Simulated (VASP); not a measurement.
Method: PBE GGA, VASP's PBE PAW potentials (set 64) (plane waves; VASP).

Input for VASP

File KPOINTS:
```
K-points
0
Gamma
  9 9 1
0 0 0
```

### INCAR
```
SYSTEM = V(100) slab
PREC = Normal
ENCUT = 400
EDIFF = 1E-6
NELM = 100
ALGO = Normal
LREAL = .FALSE.
LASPH = .TRUE.
ISMEAR = 1
SIGMA = 0.1
GGA = PE
LMAXMIX = 4
LWAVE = .FALSE.
LCHARG = .FALSE.
NELMIN = 4
LDIPOL = .TRUE.
IDIPOL = 3
DIPOL = 0.5 0.5 0.5
LVHAR = .TRUE.
LORBIT = 11
```

**POSCAR**
```
V(100) slab
1
    2.9944293432     0.0000000000     0.0000000000
    0.0000000000     2.9944293432     0.0000000000
    0.0000000000     0.0000000000    23.8071956695
V
6
Direct
  0.5000000000   0.0000000000   0.3495615057
  0.0000000000   0.5000000000   0.4047615948
  0.5000000000   0.0000000000   0.4674375411
  0.0000000000   0.5000000000   0.5325624589
  0.5000000000   0.0000000000   0.5952384052
  0.0000000000   0.5000000000   0.6504384943
```

POTCAR, in this order: V_sv (PBE.64 set). Program: vasp_std. Read from the step before: WAVECAR.

Output

**OUTCAR**
```
 ion  position               nearest neighbor table
   1  0.500  0.000  0.350-   2 2.49   2 2.49   2 2.49   2 2.49   3 2.81
   2  0.000  0.500  0.405-   1 2.49   1 2.49   1 2.49   1 2.49   3 2.59   3 2.59   3 2.59   3 2.59
  LATTYP: Found a simple tetragonal cell.
 ALAT       =     2.9944293432
 C/A-ratio  =     7.9504950496
 Subroutine PRICEL returns:
 Original cell was already a primitive cell.
 Subroutine GETGRP returns: Found 16 space group operations
The static configuration has the point symmetry D_2d.
 The point group associated with its full space group is D_4h.
The dynamic configuration has the point symmetry D_2d.
 Subroutine INISYM returns: Found 16 space group operations
 Subroutine IBZKPT returns following result:
 Found     15 irreducible k-points:

 Following reciprocal coordinates:
            Coordinates               Weight
  0.000000  0.000000  0.000000      1.000000
  0.111111  0.000000  0.000000      4.000000
  0.222222  0.000000  0.000000      4.000000
  0.333333  0.000000  0.000000      4.000000
  0.444444  0.000000  0.000000      4.000000
  0.111111  0.111111  0.000000      4.000000
  0.222222  0.111111  0.000000      8.000000
  0.333333  0.111111  0.000000      8.000000
  0.444444  0.111111  0.000000      8.000000
  0.222222  0.222222  0.000000      4.000000
  0.333333  0.222222  0.000000      8.000000
  0.444444  0.222222  0.000000      8.000000
  0.333333  0.333333  0.000000      4.000000
  0.444444  0.333333  0.000000      8.000000
  0.444444  0.444444  0.000000      4.000000
   k-points           NKPTS =     15   k-points in BZ     NKDIM =     15   number of bands    NBANDS=     46
   number of dos      NEDOS =    301   number of ions     NIONS =      6
   total plane-waves  NPLWV =  30720
   dimension x,y,z NGX =    16 NGY =   16 NGZ =  120
   dimension x,y,z NGXF=    32 NGYF=   32 NGZF=  240
   ions per type =               6
   PREC   = normal    normal or accurate (medium, high low for compatibility)
   ISTART =      1    job   : 0-new  1-cont  2-samecut
   ICHARG =      0    charge: 1-file 2-atom 10-const
   ISPIN  =      1    spin polarized calculation?
   LNONCOLLINEAR =      F non collinear calculations
   LSORBIT =      F    spin-orbit coupling
   INIWAV =      1    electr: 0-lowe 1-rand  2-diag
   ENCUT  =  400.0 eV  29.40 Ry    5.42 a.u.   4.88  4.88 38.82*2*pi/ulx,y,z
   NELM   =    100;   NELMIN=  4; NELMDL=  0     # of ELM steps
   EDIFF  = 0.1E-05   stopping-criterion for ELM
   LREAL  =      F    real-space projection
   NLSPLINE    = F    spline interpolate recip. space projectors
   LMAXMIX     =    4 max onsite mixed and CHGCAR
   VOSKOWN=      0    Vosko Wilk Nusair interpolation
   EDIFFG = 0.1E-04   stopping-criterion for IOM
   NSW    =      0    number of steps for IOM
   NBLOCK =      1;   KBLOCK =      1    inner block; outer block
   IBRION =     -1    ionic relax: 0-MD 1-quasi-New 2-CG
   NFREE  =      0    steps in history (QN), initial steepest desc. (CG)
   ISIF   =      2    stress and relaxation
   ISYM   =      2    0-nonsym 1-usesym 2-fastsym
   TEIN   =    0.0    initial temperature
   TEBEG  =    0.0;   TEEND  =   0.0 temperature during run
   SMASS  =  -3.00    Nose mass-parameter (am)
   PSTRESS=    0.0 pullay stress
   NELECT =      78.0000    total number of electrons
   EFERMI =   0.00;   METHOD = LEGACY
   ISMEAR =     1;   SIGMA  =   0.10  broadening in eV -4-tet -1-fermi 0-gaus
   IALGO  =     38    algorithm
   LDIAG  =      T    sub-space diagonalisation (order eigenvalues)
   IMIX   =      4    mixing-type and parameters
     AMIX     =   0.40;   BMIX     =  1.00
     AMIX_MAG =   1.60;   BMIX_MAG =  1.00
     AMIN     =   0.10
   GGA     = PE    functional components
   VOSKOWN =     0    Vosko Wilk Nusair interpolation
...
```

OSZICAR:
```
       N       E                     dE             d eps       ncg     rms          rms(c)
DAV:   1    -0.512737932553E+02   -0.51274E+02   -0.22539E-04  1534   0.838E-02    0.793E-02
DAV:   2    -0.512774562516E+02   -0.36630E-02   -0.16980E-02  1794   0.823E-01    0.652E-01
DAV:   3    -0.512736712827E+02    0.37850E-02   -0.12936E-02  1782   0.775E-01    0.313E-02
DAV:   4    -0.512737282004E+02   -0.56918E-04   -0.18269E-04  1704   0.777E-02    0.127E-02
DAV:   5    -0.512737309580E+02   -0.27577E-05   -0.15243E-05  1552   0.255E-02    0.570E-03
DAV:   6    -0.512737314290E+02   -0.47098E-06   -0.44035E-07   964   0.629E-03
   1 F= -.51273731E+02 E0= -.51271698E+02  d E =-.610021E-02
```

### OUTCAR
```
------------------------ aborting loop because EDIFF is reached ----------------------------------------
  FORCE on cell =-STRESS in cart. coord.  units (eV):
  Direction    XX          YY          ZZ          XY          YZ          ZX
  --------------------------------------------------------------------------------------
  Total       -2.3650987     -2.3650987     -0.8494716      0.0000000      0.0000000      0.0000000
  in kB      -17.7510266    -17.7510266     -6.3756291      0.0000000      0.0000000      0.0000000
  external PRESSURE =     -13.9592274 kB  Pullay stress =       0.0000000 kB
  volume of cell :      213.47
      direct lattice vectors                 reciprocal lattice vectors
     2.994429343  0.000000000  0.000000000     0.333953447  0.000000000  0.000000000
     0.000000000  2.994429343  0.000000000     0.000000000  0.333953447  0.000000000
     0.000000000  0.000000000 23.807195670     0.000000000  0.000000000  0.042004107
 POSITION                                       TOTAL-FORCE (eV/Angst)
 -----------------------------------------------------------------------------------
      1.49721      0.00000      8.32208        -0.000000     -0.000000      0.002186
      0.00000      1.49721      9.63624        -0.000000     -0.000000     -0.003526
      1.49721      0.00000     11.12838         0.000000     -0.000000     -0.000878
      0.00000      1.49721     12.67882         0.000000      0.000000      0.000878
      1.49721      0.00000     14.17096         0.000000     -0.000000      0.003526
      0.00000      1.49721     15.48512         0.000000     -0.000000     -0.002186
 -----------------------------------------------------------------------------------
    total drift:                                0.000000      0.000000     -0.000000
  FREE ENERGIE OF THE ION-ELECTRON SYSTEM (eV)
  ---------------------------------------------------
  free  energy   TOTEN  =       -51.2737314290 eV

  energy  without entropy=      -51.2676312161  energy(sigma->0) =      -51.27169802

 total charge

# of ion       s       p       d       tot
------------------------------------------
    1        2.345   6.130   3.073  11.547
    2        2.358   6.231   3.159  11.748
    3        2.337   6.235   3.058  11.630
    4        2.337   6.235   3.058  11.630
    5        2.358   6.231   3.159  11.748
    6        2.345   6.130   3.073  11.547
--------------------------------------------------
tot         14.078  37.192  18.579  69.849
```
(Selected blocks of OUTCAR.)

The cell is a thin slab with vacuum, built from V (bcc): (100) face. The run is not spin-polarised, so no magnetic state was tried.
